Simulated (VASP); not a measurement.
TiN (rock salt) is relaxed at rising pressure, each step from the one before. Symmetry mostly holds the structure type, and other phases were not tried. The mesh follows the cell, and a change of mesh leaves a small step in the series.

Given:

TiN is modelled in the cubic space group Fm-3m (No. 225), the rock salt structure, Pearson symbol cF8. Lattice parameters: a = 4.1762 Å, b = 4.1762 Å, c = 4.1762 Å, α = 90.00°, β = 90.00°, γ = 90.00°. Ti on 4a sees 6 N at 2.088 Å (octahedral). N on 4b is surrounded by 6 Ti at 2.088 Å (octahedral). (Neighbours: up to the widest gap in distance over summed covalent radii, below 1.35, at either atom; cation-cation and far metal-metal contacts left out.)
(The calculation used a cell of 2 atoms; values per cell refer to that cell.)

Method: LDA (Ceperley-Alder, Perdew-Zunger), VASP's LDA PAW potentials (set 64) (plane waves; VASP 6.6.1). Numerical set-up: 620 eV cut-off, 15×15×15 Γ-centred mesh, first-order Methfessel-Paxton smearing of 0.10 eV, potentials Ti_sv N.

| P (GPa) | V (Å³/atom) | H − H(0) (eV/atom) | space group | gap on the mesh (eV) | k-mesh |
|---|---|---|---|---|---|
| 0 | 9.10 | 0.000 | Fm-3m | 0.00 | 15×15×15 |
| 5 | 8.96 | 0.282 | Fm-3m | 0.00 | 15×15×15 |
| 10 | 8.84 | 0.560 | Fm-3m | 0.00 | 15×15×15 |
| 20 | (withheld) | (withheld) | Fm-3m | 0.00 | 15×15×15 |
| 30 | 8.41 | 1.636 | Fm-3m | 0.00 | 15×15×15 |
| 45 | (withheld) | (withheld) | Fm-3m | 0.00 | 16×16×16 |

Fill in the missing entries.

- 20, V (Å³/atom): 8.61
- 20, H − H(0) (eV/atom): 1.105
- 45, V (Å³/atom): 8.14
- 45, H − H(0) (eV/atom): 2.410

Pressures at which the relaxation failed are left out.

The compound is TiN in the rock salt structure. The electron count is odd and the run is not spin-polarised, which forces a metal.
